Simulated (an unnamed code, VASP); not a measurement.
## SnSe2 in two plane-wave programs

Wanted: the spread between two codes on one cell, functional and k mesh. Of the first pair: The structure shown is the start of the unnamed-code relaxation below; VASP solves that cell, so the two are compared at the walk's first step.

Calculated with the unnamed code; plane waves, with VASP 6.6.1 beside it; r2SCAN with D3(BJ).

**1. Starting point**

It takes space group P-3m1 (No. 164, trigonal). The conventional cell has a = 3.860 Å, b = 3.860 Å, c = 6.140 Å, α = 90.00°, β = 90.00°, γ = 120.00°. Nearest to Se lie 3 Sn at 2.74 Å. Nearest to Sn lie 6 Se at 2.74 Å. Farther neighbours and most contacts between anions are not listed.

As a file:

```cif
data_structure
_symmetry_space_group_name_H-M 'P 1'
_symmetry_Int_Tables_number 1
_cell_length_a 3.8600
_cell_length_b 3.8600
_cell_length_c 6.1400
_cell_angle_alpha 90.000
_cell_angle_beta 90.000
_cell_angle_gamma 120.000
_cell_volume 79.23
loop_
_atom_site_label
_atom_site_type_symbol
_atom_site_fract_x
_atom_site_fract_y
_atom_site_fract_z
_atom_site_occupancy
Se1 Se 0.33333 0.66667 0.00000 1
Se2 Se 0.66667 0.33333 0.51792 1
Sn3 Sn 0.00000 0.00000 0.25896 1
```

**2. The unnamed code: relaxation, r2SCAN with D3(BJ)**

The unnamed code runs on its default PAW (the set named soft_2) files.

The two programs are compared at the cell with which this relaxation starts, whose forces are those of its first step.

input.yaml reads:

```yaml
crystal:
  lattice:
    - [3.86, 0.0, 0.0]
    - [-1.93, 3.3428580586, 0.0]
    - [0.0, 0.0, 6.14]
  atoms:
    - { symbol: Se, position: [0.3333333333, 0.6666666667, 0.0] }
    - { symbol: Sn, position: [0.0, 0.0, 0.2589576547] }
    - { symbol: Se, position: [0.6666666667, 0.3333333333, 0.5179153094] }
kpoints:
  mp_grid: { grid: [8, 8, 4] }
scf:
  occupations: { method: fixed }
  max_iter: 120
hamiltonian:
  xc: r2scan
  dispersion: d3bj
output: {}
relax:
  f_tol: 0.01
  max_steps: 40
  cell: { fix: [a, b, angles] }
```

Command:

```sh
dft run input.yaml --threads 4 --pin off --max-ram 10240MiB --backend cpu --events-out ev --progress --plain --runs-dir out
```

Numbers of over 12 decimals in the logs are rounded to 6 here.

Log:

```text
Warning: the engine holds no damping parameters fitted to this dispersion correction and functional, so the run takes those fitted to r2scan beside the three-body term, which d3bj leaves out (hamiltonian.dispersion, under Limitations)
Engine: dft, aarch64-unknown-linux-gnu
Pseudopotentials: kind: paw
Pseudopotential: Se, paw, valence charge 16, recommended cutoff 500 eV (meta_gga), Se.paw
Pseudopotential: Sn, paw, valence charge 14, recommended cutoff 500 eV (meta_gga), Sn.paw
Functional definition: r2SCAN
  parameter k0 = 0.174
  parameter k1 = 0.065
  parameter a1 = 4.9479
  exchange = r2scan_x(k0 = k0, k1 = k1, a1 = a1)
  correlation = r2scan_c
Crystal: 3 atoms, lattice volume = 79.227 Å³
Basis set: ecut = 500 eV, 1997 PW (Γ), exchange–correlation on 120×120×180 points (64 copies of the dense FFT grid, shifted against one another)
Bands: 28, of which v1, the nominal top of the filled ones, is band 23 counted from 1 (22 counted from 0)
Symmetry: 12 space group operations
Space group: P-3m1 (ITA 164), of the structure as read, at distance tolerance 4.3e-5 Å
k-points: 35 of 256
Non-local potential: Se, projectors of the file, l = 0: 2, l = 1: 2, l = 2: 3, l = 3: 1
Non-local potential: Sn, projectors of the file, l = 0: 2, l = 1: 2, l = 2: 2, l = 3: 2
PAW form: soft (Blöchl's): semilocal exchange-correlation on the pseudo side does not see the compensation charge
PAW frozen core: Se, regenerated for the run's functional (the file was generated under x = pbe(κ = 0.804, μ = 0.219515), c = pbe(β = 0.066725))
PAW frozen core: Sn, regenerated for the run's functional (the file was generated under x = pbe(κ = 0.804, μ = 0.219515), c = pbe(β = 0.066725))
PAW one-centre angular grid: Se, 590 points (default); XC on 160 Gauss nodes
PAW one-centre angular grid: Sn, 590 points (default); XC on 249 of its mesh's 2787 points in the sphere
Initial density: superposition of atomic densities (neutral atoms: chi_scale 0, normalization atom), corrected by the library's trained network
Initial wavefunctions: pseudopotential atomic-orbital guess
Functional: x = r2scan, c = r2scan; τ floored in thin density (d = 2e-4 eV/Å³)
SCF iter   1: F=—  HF=-16996.632147 eV  |F-HF|=—  |Δ(HF+E_count)|=         —  Δρ=6.70e-3  dr2=5.82e-2  dr2_τ=6.19e-3  ethr=1.77e-3  ⟨swp⟩=5.0  Hψ=3572  notcnv=0  defer=103
preconditioner: auto → Resta (q_TF=auto, 2.492 Å⁻¹)  ε∞=2.6  [insulator: Δε(μ)=0.978 eV  Ē_g=16.753 eV  n_scr=22 (ndim 8)  ℏωp=21.3 eV  f_vac=0.064  ε∞_Penn≈2.6]
SCF iter   2: F=—  HF=-16996.642062 eV  |F-HF|=—  |Δ(HF+E_count)|=   9.92e-3  Δρ=3.01e-3  dr2=5.13e-3  dr2_τ=2.47e-4  ethr=1.27e-4  ⟨swp⟩=2.9  Hψ=2060  notcnv=0  defer=104
SCF iter   3: F=—  HF=-16996.642497 eV  |F-HF|=—  |Δ(HF+E_count)|=   4.35e-4  Δρ=1.20e-3  dr2=7.95e-4  dr2_τ=1.47e-5  ethr=1.11e-5  ⟨swp⟩=2.9  Hψ=1765  notcnv=0  defer=70
automatic band count: iteration 3 solves 27 bands in place of 28: the levels show a gap, and the empty bands left out lie too high to hold charge; the band table lists the bands solved (type scf.n_extra_bands for more)
SCF iter   4: F=—  HF=-16996.642592 eV  |F-HF|=—  |Δ(HF+E_count)|=   9.50e-5  Δρ=2.20e-4  dr2=2.31e-5  dr2_τ=9.78e-7  ethr=1.73e-6  ⟨swp⟩=2.0  Hψ=1283  notcnv=0  defer=70
SCF iter   5: F=—  HF=-16996.642600 eV  |F-HF|=—  |Δ(HF+E_count)|=   7.96e-6  Δρ=6.58e-5  dr2=2.28e-6  dr2_τ=5.83e-8  ethr=5.03e-8  ⟨swp⟩=2.0  Hψ=1696  notcnv=0
SCF iter   6: F=-16996.642602 eV  HF=-16996.642602 eV  |F-HF|=1.07e-8  |Δ(HF+E_count)|=   1.59e-6  Δρ=7.91e-6  dr2=5.81e-8  dr2_τ=6.89e-10  ethr=2.17e-10  ⟨swp⟩=3.6  Hψ=3964  notcnv=0
SCF 1 converged in 6 iterations: F = -16996.642602 eV  dr2 = 5.81e-8
  greatest PAW one-centre occupation: 1.000 electrons in one spin orbital (limit 2), on the Se atom at site 2 (counted from 0), in its partial waves of l = 2
relax step   1: F+E_penalty+E_count = -16996.64260152 eV  Δ(F+E_penalty+E_count) = +0.000e0 eV  max|allowed force component| = 2.898e-1 eV/Å  Δτ_max = 0.0000 Å  P = -1.617 GPa  Ω = 79.227 Å³  fix = [a, b, alpha, beta, gamma]  reactions: a -1.685, b -1.685 GPa  (6 SCF iters, dr2 threshold 1.00e-7 eV, accepted)
[...]
relax step   3: F+E_penalty+E_count = -16996.65116929 eV  Δ(F+E_penalty+E_count) = -8.568e-3 eV  max|allowed force component| = 1.446e-2 eV/Å  Δτ_max = 0.0318 Å  P = -0.774 GPa  Ω = 79.479 Å³  energy of the carried Pulay correction = -9.292e-6 eV  fix = [a, b, alpha, beta, gamma]  reactions: a -1.155, b -1.155 GPa  (9 SCF iters, accepted)
[...]
relax step   4: F+E_penalty+E_count = -16996.65122457 eV  Δ(F+E_penalty+E_count) = -5.528e-5 eV  max|allowed force component| = 1.387e-3 eV/Å  Δτ_max = 0.0040 Å  P = -0.752 GPa  Ω = 79.620 Å³  energy of the carried Pulay correction = -1.448e-5 eV  fix = [a, b, alpha, beta, gamma]  reactions: a -1.142, b -1.142 GPa  (5 SCF iters, dr2 threshold 1.31e-8 eV, accepted)
[...]
relax step   5: F+E_penalty+E_count = -16996.65124073 eV  Δ(F+E_penalty+E_count) = -1.617e-5 eV  max|allowed force component| = 1.342e-3 eV/Å  Δτ_max = 0.0000 Å  P = -0.751 GPa  Ω = 79.620 Å³  fix = [a, b, alpha, beta, gamma]  reactions: a -1.142, b -1.142 GPa  stress off target by 2.96e-2 GPa on what of the cell is left free  SCF on the basis re-selected at this cell (its energy is not comparable with the rows above)  (5 SCF iters)
basis re-selected at this cell: Δ(F+E_penalty+E_count) = -1.617e-5 eV, ΔP = +0.000 GPa vs the last step (what re-selecting the basis moved, of the pressure what is left beyond the Pulay correction that the steps carried, after the strain that the cell walked since its last selection, with what the two solves' SCF thresholds leave and, on support functions, any second-order correction that the steps lacked; it is no measure of the basis error at this ecutwfc). The dense FFT grid was sized anew with the basis: this SCF ran on 30×30×48 points, the steps before it on 30×30×45, so part of this shift can come from that change (see relax.cell in the input reference). [rest of the remark cut]
SCF converged after 5 iterations
Free energy (F): -16996.651241 eV
Harris-Foulkes:  -16996.651241 eV  (|F-HF|=7.28e-12)
Internal energy: -16996.651241 eV  (E = F + TS)
E sigma→0 (E₀):  -16996.651241 eV
Fermi energy:    7.410606 eV
--- Per-component energies (eV) ---
  E_band       = -912.896401
  E_kinetic    = 424.210564
  E_local      = -6114.218534  (includes V_loc(G=0)·N_el)
  E_nonlocal   = -1221.991395
  E_hartree    = 3127.341219
  E_xc         = -569.446326
  E_vxc        = -313.539027  (∫ρ·V_xc dr)
  E_paw        = -8014.890452  (= ΣΔE_a)
  E_vpaw       = 41.271596  (= ΣTr[D̂ρ^β])
  E_aug_tail   = -0.000415  (compensation charges beyond the density's cutoff)
  E_vtau       = 16.688367  (kinetic-family band-sum trace: ∫τ·v_τ [+ j·A + Jᵃ·Aᵃ] dr)
  E_ewald      = -4624.368722
  E_disp       = -0.492958  (pairwise vdW)
  E_core_change = -2.794221  (= ΣΔE_core)
  E_smearing   = -0.000000  (= −TS)
  E_closure    = 0.000000  (closes the sum)
  Σ components = -16996.651241   (vs F -16996.651241, Δ=0.00e0)
--- Forces (eV/Å), atoms counted from 1 ---
  atom   1  Se    -0.00000000    -0.00000000    -0.00134239
  atom   2  Sn    -0.00000000     0.00000000     0.00000000
  atom   3  Se    -0.00000000     0.00000000     0.00134239
  max |Σ_I F_I| component: 1.16e-17 eV/Å
--- Stress (GPa, compression-positive) ---
       -1.141685       0.000000      -0.000000
        0.000000      -1.141685       0.000000
       -0.000000       0.000000       0.029619
  P = ⅓ Tr σ = -0.7513 GPa (-7.513 kbar)
--- Relaxed structure (4 steps of the walk, 3 accepted, 1 SCFs on fresh bases) ---
  F+E_penalty+E_count = -16996.65124073 eV   max|allowed force component| = 1.342e-3 eV/Å   (the final SCF, on the basis selected at the relaxed cell)
  cell:  # Å, volume = 79.6201 Å³
    - [3.860000, 0, 0]
    - [-1.930000, 3.342858, 0]
    - [0, 0, 6.170462]
  atoms:
    - { symbol: Se, position: [0.333333, 0.666667, 0.00583312] }
    - { symbol: Sn, position: [0, 0, 0.258958] }
    - { symbol: Se, position: [0.666667, 0.333333, 0.512082] }
```

The job ended after 11 s (4 threads of Arm Neoverse V2, shared host; peak memory 0.62 GiB).

In the SCF lines HF is the Harris–Foulkes energy and dr2 the Hartree energy of the density residual, in eV; the loop may stop once dr2 is under the threshold and the program's other checks hold. Hψ counts applications of the Hamiltonian.

**3. VASP: single point, r2SCAN with D3(BJ), start cell, pair 1**

The same cell, functional and mesh now go to VASP, with its own data sets.

Lines of VASP's logs that name or quote its potential files are left out.

INCAR reads:

```
SYSTEM = SnSe2
PREC = Accurate
ENCUT = 440
EDIFF = 1E-06
NELM = 120
ISMEAR = 0
SIGMA = 0.01
LREAL = .FALSE.
ALGO = Normal
METAGGA = R2SCAN
IVDW = 12
VDW_S6 = 1
VDW_S8 = 0.78981345
VDW_A1 = 0.49484001
VDW_A2 = 5.73083694
LASPH = .TRUE.
NBANDS = 19
LORBIT = 11
LWAVE = .FALSE.
LCHARG = .FALSE.
ISIF = 2
GGA_COMPAT = .FALSE.
EFERMI = MIDGAP
LMIXTAU = .TRUE.
KPAR = 2
```

POSCAR reads:

```
SnSe2
1.0
    3.8600000000      0.0000000000      0.0000000000
   -1.9300000000      3.3428580000      0.0000000000
    0.0000000000      0.0000000000      6.1400000000
Se Sn
2 1
Direct
    0.3333333333      0.6666666667      0.0000000000
    0.6666666667      0.3333333333      0.5179153094
    0.0000000000      0.0000000000      0.2589576547
```

KPOINTS reads:

```
Automatic mesh
0
Gamma
8 8 4
0 0 0
```

PAW data sets: Se and Sn_d (PBE family, release 64).

Command:

```sh
mpirun -np 2 vasp_std
```

Log:

```text
[banner, memory and clock lines left out]
running    2 mpi-ranks, on    1 nodes
 distrk:  each k-point on    1 cores,    2 groups
 distr:  one band on    1 cores,    1 groups

 POSCAR found type information on POSCAR SeSn
 POSCAR found :  2 types and       3 ions
|                                                                             |
|               ----> ADVICE to this user running VASP <----                  |
|                                                                             |
|     You enforced a specific xc type in the INCAR file but a different       |
|     [... a line on the potential file left out ...]
|     I HOPE YOU KNOW WHAT YOU ARE DOING!                                     |
|                                                                             |

 LDA part: xc-table for (None), standard interpolation
 POSCAR, INCAR and KPOINTS ok, starting setup
 FFT: planning ... GRIDC
 FFT: planning ... GRID_SOFT
 FFT: planning ... GRID
 WAVECAR not read
 entering main loop
       N       E                     dE             d eps       ncg     rms          rms(c)
DAV:   1     0.150293001594E+03    0.15029E+03   -0.11747E+04  1342   0.145E+03
DAV:   2    -0.376665697115E+02   -0.18796E+03   -0.18224E+03  1443   0.361E+02
DAV:   3    -0.584618909404E+02   -0.20795E+02   -0.20447E+02  1685   0.114E+02
DAV:   4    -0.590715153208E+02   -0.60962E+00   -0.60855E+00  1555   0.209E+01
DAV:   5    -0.590844904684E+02   -0.12975E-01   -0.12974E-01  1821   0.325E+00    0.560E+00
DAV:   6    -0.564327419448E+02    0.26517E+01   -0.16125E+00  1703   0.185E+01    0.380E+00
DAV:   7    -0.537679268671E+02    0.26648E+01   -0.73324E-01  1390   0.555E+00    0.140E+00
DAV:   8    -0.545369894372E+02   -0.76906E+00   -0.59475E-01  1375   0.557E+00    0.608E-01
DAV:   9    -0.545088541197E+02    0.28135E-01   -0.15408E-01  1375   0.289E+00    0.378E-01
DAV:  10    -0.545760605964E+02   -0.67206E-01   -0.23644E-02  1360   0.119E+00    0.252E-01
DAV:  11    -0.546077828030E+02   -0.31722E-01   -0.55269E-02  1354   0.186E+00    0.165E-01
DAV:  12    -0.546086280031E+02   -0.84520E-03   -0.46187E-03  1489   0.516E-01    0.115E-01
DAV:  13    -0.546096174576E+02   -0.98945E-03   -0.37059E-04  1413   0.182E-01    0.802E-02
DAV:  14    -0.546112646119E+02   -0.16472E-02   -0.15994E-03  1330   0.357E-01    0.248E-02
DAV:  15    -0.546114156930E+02   -0.15108E-03   -0.29971E-04  1399   0.154E-01    0.234E-02
DAV:  16    -0.546113642001E+02    0.51493E-04   -0.15203E-04  1378   0.106E-01    0.230E-02
DAV:  17    -0.546113938699E+02   -0.29670E-04   -0.86016E-06  1531   0.216E-02    0.169E-02
DAV:  18    -0.546113978867E+02   -0.40168E-05   -0.16368E-06   891   0.126E-02    0.134E-02
DAV:  19    -0.546114383034E+02   -0.40417E-04   -0.45023E-05  1330   0.591E-02    0.555E-03
DAV:  20    -0.546114388489E+02   -0.54548E-06   -0.34731E-06  1378   0.132E-02
   1 F= -.55107023E+02 E0= -.55107023E+02  d E =0.000000E+00
```

Hardware: 2 MPI ranks of Intel Xeon Platinum 8488C (Sapphire Rapids), shared host.

(Part 1 of 2 ends here.)

[Lines on the potential files, build, host, timing and source positions are cut from VASP's logs without a mark.]

[Logs are printed without paths, hosts, clocks, repeated set-up lines and the standing remarks that a program may print on its own settings, such as how far it seeks lower states.]

[Hosts, paths, dates, database ids (printed as entryN), source tags and the programs' standing remarks are cut or masked in the printed files.]

[VASP runs that did not converge can be left out without a line of their own.]
